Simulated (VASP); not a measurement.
All values below come from PBE GGA, VASP's PBE PAW potentials (set 64) (plane waves; VASP).

VASP input:

KPOINTS:
```
Automatic mesh
0
Gamma
6 6 4
0.5 0.5 0.5
```

**POSCAR**
```
Te2Pt
5.478440
  0.7387084645   0.0000000000   0.0000000000
 -0.3693542322   0.6397403275   0.0000000000
  0.0000000000   0.0000000000   1.0000000000
Te Pt
2 1
Cartesian
  0.3822535594   0.2106856821   0.7554000000
  0.0039465500   0.4306802256   0.2511340000
 -0.0168458772  -0.0016255802  -0.0065340000
```

INCAR:
```
# general
SYSTEM   =  Te2Pt
PREC     =  Accurate
ENCUT    =  300
LREAL    =  .FALSE.   # projection in real space or not
LASPH    =  .TRUE.   # aspherical one-centre terms

# electronic loop
EDIFF    =  1E-6   # SCF stop (eV)
NELM     =  100
ALGO     =  Normal   # blocked Davidson
LMAXMIX  =  6   # l cut-off of mixed one-centre charges

# smearing
ISMEAR   =  0   # Gaussian
SIGMA    =  0.05

# functional
GGA      =  PE   # PBE

# ions
ISIF     =  2

# output
LWAVE    =  .FALSE.
LCHARG   =  .FALSE.
```

POTCAR, in this order: Te Pt (PBE.64 set). Program: vasp_std.

Output

### OUTCAR
```
 ion  position               nearest neighbor table
   1  0.682  0.329  0.755-   3 2.55   3 2.69   3 2.80   2 3.56   2 3.57   2 3.59   2 3.60   2 3.62
                             2 3.66
   2  0.342  0.673  0.251-   3 2.63   3 2.76   3 2.80   1 3.56   1 3.57   1 3.59   1 3.60   1 3.62
                             1 3.66
   3  0.976  0.997  0.993-   1 2.55   2 2.63   1 2.69   2 2.76   1 2.80   2 2.80
  LATTYP: Found a hexagonal cell.
 ALAT       =     4.0469700000
 C/A-ratio  =     1.3537140132
 Subroutine PRICEL returns:
 Original cell was already a primitive cell.
 Subroutine GETGRP returns: Found  1 space group operations
The static configuration has the point symmetry C_1 .
The dynamic configuration has the point symmetry C_1 .
 Subroutine INISYM returns: Found  1 space group operations
 Subroutine IBZKPT returns following result:
 Found    216 irreducible k-points:

 Following reciprocal coordinates:
            Coordinates               Weight
  0.083333  0.083333  0.125000      2.000000
 -0.083333  0.166667  0.125000      2.000000
 -0.166667  0.083333  0.125000      2.000000
 -0.083333 -0.083333  0.125000      2.000000
  0.083333 -0.166667  0.125000      2.000000
  0.166667 -0.083333  0.125000      2.000000
  0.250000  0.083333  0.125000      2.000000
 -0.083333  0.333333  0.125000      2.000000
 -0.333333  0.250000  0.125000      2.000000
 -0.250000 -0.083333  0.125000      2.000000
  0.083333 -0.333333  0.125000      2.000000
  0.333333 -0.250000  0.125000      2.000000
 -0.250000  0.333333 -0.125000      2.000000
  0.083333  0.250000 -0.125000      2.000000
  0.333333 -0.083333 -0.125000      2.000000
  0.250000 -0.333333 -0.125000      2.000000
 -0.083333 -0.250000 -0.125000      2.000000
 -0.333333  0.083333 -0.125000      2.000000
  0.416667  0.083333  0.125000      2.000000
 -0.083333  0.500000  0.125000      2.000000
  0.500000  0.416667  0.125000      2.000000
 -0.416667 -0.083333  0.125000      2.000000
  0.083333  0.500000  0.125000      2.000000
  0.500000 -0.416667  0.125000      2.000000
 -0.416667  0.500000 -0.125000      2.000000
  0.083333  0.416667 -0.125000      2.000000
  0.500000 -0.083333 -0.125000      2.000000
  0.416667  0.500000 -0.125000      2.000000
 -0.083333 -0.416667 -0.125000      2.000000
  0.500000  0.083333 -0.125000      2.000000
 -0.416667  0.083333  0.125000      2.000000
 -0.083333 -0.333333  0.125000      2.000000
  0.333333 -0.416667  0.125000      2.000000
  0.416667 -0.083333  0.125000      2.000000
  0.083333  0.333333  0.125000      2.000000
 -0.333333  0.416667  0.125000      2.000000
  0.416667 -0.333333 -0.125000      2.000000
  0.083333 -0.416667 -0.125000      2.000000
 -0.333333 -0.083333 -0.125000      2.000000
 -0.416667  0.333333 -0.125000      2.000000
   k-points           NKPTS =    216   k-points in BZ     NKDIM =    216   number of bands    NBANDS=     15
   number of dos      NEDOS =    301   number of ions     NIONS =      3
   total plane-waves  NPLWV =  18432
   dimension x,y,z NGX =    24 NGY =   24 NGZ =   32
   dimension x,y,z NGXF=    48 NGYF=   48 NGZF=   64
   ions per type =               2   1
   PREC   = accura    normal or accurate (medium, high low for compatibility)
   ISTART =      0    job   : 0-new  1-cont  2-samecut
   ICHARG =      2    charge: 1-file 2-atom 10-const
   ISPIN  =      1    spin polarized calculation?
   LNONCOLLINEAR =      F non collinear calculations
   LSORBIT =      F    spin-orbit coupling
   INIWAV =      1    electr: 0-lowe 1-rand  2-diag
   ENCUT  =  300.0 eV  22.05 Ry    4.70 a.u.   5.72  5.72  7.74*2*pi/ulx,y,z
   NELM   =    100;   NELMIN=  2; NELMDL= -5     # of ELM steps
...
```

OSZICAR:
```
       N       E                     dE             d eps       ncg     rms          rms(c)
DAV:   1     0.738591914871E+02    0.73859E+02   -0.67549E+03  6776   0.775E+02
DAV:   2    -0.110454706827E+02   -0.84905E+02   -0.83131E+02  8372   0.169E+02
DAV:   3    -0.137762005299E+02   -0.27307E+01   -0.27070E+01  7796   0.339E+01
DAV:   4    -0.138150216858E+02   -0.38821E-01   -0.38818E-01  9769   0.421E+00
DAV:   5    -0.138152033968E+02   -0.18171E-03   -0.18171E-03  8111   0.230E-01    0.128E+01
DAV:   6    -0.135547642859E+02    0.26044E+00   -0.25390E+00  6620   0.151E+01    0.885E+00
DAV:   7    -0.134397194612E+02    0.11504E+00   -0.63700E-01  6571   0.819E+00    0.383E+00
DAV:   8    -0.134169030818E+02    0.22816E-01   -0.67668E-02  7124   0.220E+00    0.903E-01
DAV:   9    -0.134144370366E+02    0.24660E-02   -0.11867E-02  7586   0.105E+00    0.372E-01
DAV:  10    -0.134146266900E+02   -0.18965E-03   -0.14560E-03  7642   0.289E-01    0.913E-02
DAV:  11    -0.134146055207E+02    0.21169E-04   -0.16359E-04  8216   0.120E-01    0.479E-02
DAV:  12    -0.134146045542E+02    0.96643E-06   -0.15294E-05  7334   0.301E-02    0.317E-02
DAV:  13    -0.134146046005E+02   -0.46230E-07   -0.41522E-06  7733   0.144E-02
   1 F= -.13414605E+02 E0= -.13413372E+02  d E =-.246565E-02
```

File OUTCAR:
```
------------------------ aborting loop because EDIFF is reached ----------------------------------------
  FORCE on cell =-STRESS in cart. coord.  units (eV):
  Direction    XX          YY          ZZ          XY          YZ          ZX
  --------------------------------------------------------------------------------------
  Total        1.7844140      1.3037761      0.9631412     -0.4238050     -0.5709211      0.5601827
  in kB       36.7924461     26.8822782     19.8588012     -8.7383432    -11.7716997     11.5502864
  external PRESSURE =      27.8445085 kB  Pullay stress =       0.0000000 kB
  volume of cell :       77.70
      direct lattice vectors                 reciprocal lattice vectors
     4.046970000  0.000000000  0.000000000     0.247098446  0.142662348  0.000000000
    -2.023485000  3.504779000  0.000000000     0.000000000  0.285324695  0.000000000
     0.000000000  0.000000000  5.478440000     0.000000000  0.000000000  0.182533714
  FREE ENERGIE OF THE ION-ELECTRON SYSTEM (eV)
  ---------------------------------------------------
  free  energy   TOTEN  =       -13.4146046005 eV

  energy  without entropy=      -13.4121389529  energy(sigma->0) =      -13.41337178
```
(Selected blocks of OUTCAR.)

At this cut-off the stress carries a Pulay error, which pulls relaxed volumes low.

The structure comes from a computed database's Te2Pt entry; how it stands against other phases isn't given here. The cell was not relaxed at this level, atoms are displaced from their ideal sites.
